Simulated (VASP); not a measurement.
# Li3TeCl (antiperovskite type (invented)) (Pm-3m) in VASP: single point with BLYP

Aim: the single point of Li3TeCl (antiperovskite type (invented)) with BLYP.

All numbers are computed with VASP 6.6.1; they aren't measurements. Logs are shortened: lines on timing, memory, paths and dates and some standing lists are left out, and cuts for length are marked.

## Step 1: The cell of the first run

It takes space group Pm-3m (No. 221, cubic). Conventional cell: a = 5.134 Å, b = 5.134 Å, c = 5.134 Å, α = 90.00°, β = 90.00°, γ = 90.00°. Within 4.8 Å of Cl (site symmetry m-3m) lie 12 Li at 3.63 Å and 8 Te at 4.45 Å. Within 3.4 Å of Te (site symmetry m-3m) lie 6 Li at 2.57 Å. Within 3.4 Å of Li (site symmetry 4/mmm) lie 2 Te at 2.57 Å.

## Step 2: Single point, BLYP

Input file INCAR:

```
SYSTEM = Li3TeCl
PREC = Accurate
ENCUT = 520
EDIFF = 1E-7
ISMEAR = 0
SIGMA = 0.01
LREAL = .FALSE.
LASPH = .TRUE.
NELM = 80
ALGO = Normal
ISIF = 2
LWAVE = .FALSE.
LCHARG = .FALSE.
GGA = B5
ALDAX = 1.0
AGGAX = 1.0
AGGAC = 1.0
ALDAC = 0.0
NBANDS = 19
```

Input file KPOINTS:

```
regular mesh
0
G
  6 6 6
  0 0 0
```

Input file POSCAR:

```
Li3TeCl
1.0
    5.1343461050      0.0000000000      0.0000000000
    0.0000000000      5.1343461050      0.0000000000
    0.0000000000      0.0000000000      5.1343461050
Cl Te Li
1 1 3
Direct
    0.0000000000      0.0000000000      0.0000000000
    0.5000000000      0.5000000000      0.5000000000
    0.5000000000      0.5000000000      0.0000000000
    0.5000000000      0.0000000000      0.5000000000
    0.0000000000      0.5000000000      0.5000000000
```

Potentials or basis: VASP PAW PBE potentials, release 64 (Cl, Te, Li_sv).

Command:

```console
$ cat potpaw_PBE.64/Cl/POTCAR potpaw_PBE.64/Te/POTCAR potpaw_PBE.64/Li_sv/POTCAR > POTCAR
$ mpirun -np 1 vasp_std > vasp.out
```

OUTCAR:

```text
SYSTEM = Li3TeCl
   PREC = Accurate
   ENCUT = 520
   EDIFF = 1E-7
   ISMEAR = 0
   LREAL = .FALSE.
   LASPH = .TRUE.
   NELM = 80
   ISIF = 2
   GGA = B5

 ion  position               nearest neighbor table
   1  0.000  0.000  0.000-
   2  0.500  0.500  0.500-   3 2.57   4 2.57   5 2.57   3 2.57   4 2.57   5 2.57
   3  0.500  0.500  0.000-   2 2.57   2 2.57
   4  0.500  0.000  0.500-   2 2.57   2 2.57
   5  0.000  0.500  0.500-   2 2.57   2 2.57

  LATTYP: Found a simple cubic cell.
 ALAT       =     5.1343461050

  Lattice vectors:

 A1 = (   5.1343461050,   0.0000000000,   0.0000000000)
 A2 = (   0.0000000000,   5.1343461050,   0.0000000000)
 A3 = (   0.0000000000,   0.0000000000,   5.1343461050)

Analysis of symmetry for initial positions (statically):
=====================================================================
 Subroutine PRICEL returns:
 Original cell was already a primitive cell.

 Routine SETGRP: Setting up the symmetry group for a
 simple cubic supercell.

 Subroutine GETGRP returns: Found 48 space group operations
 (whereof 48 operations were pure point group operations)
 out of a pool of 48 trial point group operations.

The static configuration has the point symmetry O_h .

Analysis of symmetry for dynamics (positions and initial velocities):
=====================================================================
 Subroutine PRICEL returns:
 Original cell was already a primitive cell.

 Routine SETGRP: Setting up the symmetry group for a
 simple cubic supercell.

 Subroutine GETGRP returns: Found 48 space group operations
 (whereof 48 operations were pure point group operations)
 out of a pool of 48 trial point group operations.

The dynamic configuration has the point symmetry O_h .

 Subroutine INISYM returns: Found 48 space group operations
 (whereof 48 operations are pure point group operations),
 and found     1 'primitive' translations

----------------------------------------------------------------------------------------

                                     Primitive cell

  volume of cell :     135.3491

  direct lattice vectors                    reciprocal lattice vectors
     5.134346105  0.000000000  0.000000000     0.194766769  0.000000000  0.000000000
     0.000000000  5.134346105  0.000000000     0.000000000  0.194766769  0.000000000
     0.000000000  0.000000000  5.134346105     0.000000000  0.000000000  0.194766769

  length of vectors
     5.134346105  5.134346105  5.134346105     0.194766769  0.194766769  0.194766769

  position of ions in fractional coordinates (direct lattice)
     0.000000000  0.000000000  0.000000000
     0.500000000  0.500000000  0.500000000
     0.500000000  0.500000000  0.000000000
     0.500000000  0.000000000  0.500000000
     0.000000000  0.500000000  0.500000000

  ion indices of the primitive-cell ions
   primitive index   ion index
                 1           1
                 2           2
                 3           3
                 4           4
                 5           5

----------------------------------------------------------------------------------------

 KPOINTS: regular mesh

Automatic generation of k-mesh.
 Grid dimensions read from file:
 generate k-points for:    6    6    6

 Generating k-lattice:

  Cartesian coordinates                     Fractional coordinates (reciprocal lattice)
     0.032461128  0.000000000  0.000000000     0.166666667  0.000000000  0.000000000
     0.000000000  0.032461128  0.000000000     0.000000000  0.166666667  0.000000000
     0.000000000  0.000000000  0.032461128     0.000000000  0.000000000  0.166666667

  Length of vectors
     0.032461128  0.032461128  0.032461128

  Shift w.r.t. Gamma in fractional coordinates (k-lattice)
     0.000000000  0.000000000  0.000000000

 Subroutine IBZKPT returns following result:
 ===========================================

 Found     20 irreducible k-points:

 Following reciprocal coordinates:
            Coordinates               Weight
  0.000000  0.000000  0.000000      1.000000
  0.166667  0.000000  0.000000      6.000000
  0.333333  0.000000  0.000000      6.000000
  0.500000  0.000000  0.000000      3.000000
  0.166667  0.166667  0.000000     12.000000
  0.333333  0.166667  0.000000     24.000000
[... 12 lines left out ...]
  0.500000  0.500000  0.333333      6.000000
  0.500000  0.500000  0.500000      1.000000
   k-points           NKPTS =     20   k-points in BZ     NKDIM =     20   number of bands    NBANDS=     19
   number of dos      NEDOS =    301   number of ions     NIONS =      5
   total plane-waves  NPLWV =  64000
   dimension x,y,z NGX =    40 NGY =   40 NGZ =   40
   dimension x,y,z NGXF=    80 NGYF=   80 NGZF=   80
   ions per type =               1   1   3
   NGX,Y,Z   is equivalent  to a cutoff of  12.95, 12.95, 12.95 a.u.
   NGXF,Y,Z  is equivalent  to a cutoff of  25.90, 25.90, 25.90 a.u.
 SYSTEM =  Li3TeCl
   PREC   = accura    normal or accurate (medium, high low for compatibility)
   ISTART =      0    job   : 0-new  1-cont  2-samecut
   ICHARG =      2    charge: 1-file 2-atom 10-const
   ISPIN  =      1    spin polarized calculation?
   LNONCOLLINEAR =      F non collinear calculations
   LSORBIT =      F    spin-orbit coupling
   LASPH  =      T    aspherical Exc in radial PAW
   ENCUT  =  520.0 eV  38.22 Ry    6.18 a.u.   9.55  9.55  9.55*2*pi/ulx,y,z
   NELM   =     80;   NELMIN=  2; NELMDL= -5     # of ELM steps
   EDIFF  = 0.1E-06   stopping-criterion for ELM
   LREAL  =      F    real-space projection
   EDIFFG = 0.1E-05   stopping-criterion for IOM
   NSW    =      0    number of steps for IOM
   IBRION =     -1    ionic relax: 0-MD 1-quasi-New 2-CG
   NFREE  =      0    steps in history (QN), initial steepest desc. (CG)
   ISIF   =      2    stress and relaxation
   ISYM   =      2    0-nonsym 1-usesym 2-fastsym
   POTIM  = 0.5000    time-step for ionic-motion
   TEBEG  =    0.0;   TEEND  =   0.0 temperature during run
   PSTRESS=    0.0 pullay stress
   NELECT =      22.0000    total number of electrons
   NUPDOWN=      -1.0000    fix difference up-down
   EMIN   =  10.00;   EMAX   =-10.00  energy-range for DOS
   EFERMI =   0.00;   METHOD = LEGACY
   ISMEAR =     0;   SIGMA  =   0.01  broadening in eV -4-tet -1-fermi 0-gaus
   EFERMI_NEDOS =   21; number of points for ismear=-14 and -15
   IALGO  =     38    algorithm
   IMIX   =      4    mixing-type and parameters
     AMIX     =   0.40;   BMIX     =  1.00
     AMIX_MAG =   1.60;   BMIX_MAG =  1.00
  volume/ion in A,a.u.               =      27.07       182.68
  Fermi-wavevector in a.u.,A,eV,Ry     =   0.893437  1.688351 10.860573  0.798230
  Thomas-Fermi vector in A             =   2.015514
   LORBIT       =      0    0 simple, 1 ext, 2 COOP (PROOUT), +10 PAW based schemes
   GGA     = B5    functional components
   LHFCALC =     F    Hartree Fock is set to
   AEXX    =    0.0000 exact exchange contribution
   IVDW    =     0    specifies the selected vdW correction
   LEPSILON=     F    determine dielectric tensor
   LRPA    =     F    only Hartree local field effects (RPA)
 non-spin polarized calculation
 Gauss-broadening in eV      SIGMA  =   0.01
  energy-cutoff  :      520.00
  volume of cell :      135.35
 maximum number of plane-waves:      3743
 NGX is ok and might be reduce to    40
   NGX = 19   NGY = 19   NGZ = 19

 number of electron      22.0000004 magnetization

 Free energy of the ion-electron system (eV)
  ---------------------------------------------------
  ext. energy  EPLUGINS =         0.00000000
  ---------------------------------------------------
  free energy    TOTEN  =       -14.83345101 eV

  energy without entropy =      -14.83345101  energy(sigma->0) =      -14.83345101

 E-fermi :   0.1650     XC(G=0):  -6.6169

 val. band max:        0.0627230166   @ k =   0.5000   0.5000   0.0000
 cond. band min:       3.7179965317   @ k =   0.0000   0.0000   0.0000
 fundamental gap:      3.6552735151
 Fermi energy:         0.1650333691

 k-point     1 :       0.0000    0.0000    0.0000
  band No.  band energies     occupation
      1     -45.7018      2.00000
      2     -45.6991      2.00000
      3     -45.6991      2.00000
      4     -12.2566      2.00000
      5      -8.9628      2.00000
      6      -1.2397      2.00000
[... 11 lines left out ...]
     18       8.6080      0.00000
     19       8.6103      0.00000

 k-point     2 :       0.1667    0.0000    0.0000
  band No.  band energies     occupation
      1     -45.7016      2.00000
      2     -45.6992      2.00000
      3     -45.6991      2.00000
      4     -12.2532      2.00000
      5      -8.9717      2.00000
      6      -1.2262      2.00000
[... 11 lines left out ...]
     18       8.3793      0.00000
     19       8.3794      0.00000

 k-point     3 :       0.3333    0.0000    0.0000
  band No.  band energies     occupation
      1     -45.7012      2.00000
      2     -45.6997      2.00000
      3     -45.6991      2.00000
      4     -12.2465      2.00000
      5      -8.9895      2.00000
      6      -1.1623      2.00000
[... 11 lines left out ...]
     18       8.0257      0.00000
     19       8.0257      0.00000

 k-point     4 :       0.5000    0.0000    0.0000
  band No.  band energies     occupation
      1     -45.7008      2.00000
      2     -45.7001      2.00000
      3     -45.6990      2.00000
      4     -12.2431      2.00000
      5      -8.9984      2.00000
      6      -1.0600      2.00000
[... 319 lines left out ...]
     18       8.5437      0.00000
     19       9.4377      0.00000

 k-point    19 :       0.5000    0.5000    0.3333
  band No.  band energies     occupation
      1     -45.7001      2.00000
      2     -45.7001      2.00000
      3     -45.7001      2.00000
      4     -12.2262      2.00000
      5      -9.0290      2.00000
      6      -1.2232      2.00000
[... 11 lines left out ...]
     18       8.6891      0.00000
     19       8.6891      0.00000

 k-point    20 :       0.5000    0.5000    0.5000
  band No.  band energies     occupation
      1     -45.7001      2.00000
      2     -45.7001      2.00000
      3     -45.7001      2.00000
      4     -12.2238      2.00000
      5      -9.0342      2.00000
      6      -0.9280      2.00000
[... 11 lines left out ...]
     18       8.8004      0.00000
     19       8.8006      0.00000

------------------------ aborting loop because EDIFF is reached ----------------------------------------

  FORCE on cell =-STRESS in cart. coord.  units (eV):
  Direction    XX          YY          ZZ          XY          YZ          ZX
  --------------------------------------------------------------------------------------
  -------------------------------------------------------------------------------------
  Total        1.1033852      1.1033852      1.1033852     -0.0000000      0.0000000      0.0000000
  in kB       13.0611773     13.0611773     13.0611773     -0.0000000      0.0000000      0.0000000
  external PRESSURE =      13.0611773 kB  Pullay stress =       0.0000000 kB

 VOLUME and BASIS-vectors are now :
 -----------------------------------------------------------------------------
  energy-cutoff  :      520.00
  volume of cell :      135.35
      direct lattice vectors                 reciprocal lattice vectors
     5.134346105  0.000000000  0.000000000     0.194766769  0.000000000  0.000000000
     0.000000000  5.134346105  0.000000000     0.000000000  0.194766769  0.000000000
     0.000000000  0.000000000  5.134346105     0.000000000  0.000000000  0.194766769

 POSITION                                       TOTAL-FORCE (eV/Angst)
 -----------------------------------------------------------------------------------
      0.00000      0.00000      0.00000         0.000000      0.000000      0.000000
      2.56717      2.56717      2.56717         0.000000      0.000000      0.000000
      2.56717      2.56717      0.00000         0.000000      0.000000      0.000000
      2.56717      0.00000      2.56717         0.000000      0.000000      0.000000
      0.00000      2.56717      2.56717         0.000000      0.000000      0.000000
 -----------------------------------------------------------------------------------
    total drift:                                0.000000      0.000000     -0.000000

  FREE ENERGIE OF THE ION-ELECTRON SYSTEM (eV)
  ---------------------------------------------------
  free  energy   TOTEN  =       -14.8334510094 eV

  energy  without entropy=      -14.8334510094  energy(sigma->0) =      -14.83345101
```

Wall time 64 s (1 thread of Intel Xeon Platinum 8375C at 2.90GHz (Ice Lake), shared host); peak memory 0.26 GiB.

What came out:

* Free energy: -14.8335 eV
* Band gap on the k mesh: 3.66 eV, indirect (least direct gap 3.69 eV)

Caveat: the cutoff is under 1.25 times the usual one of these potentials, so pressure, stress and relaxed cells hold a basis-set (Pulay) error; the PAW data sets were made with another functional, which shifts forces and pressure a little; spin-orbit coupling is left out, which moves the levels of the heavy elements. A k mesh can miss the band edges.
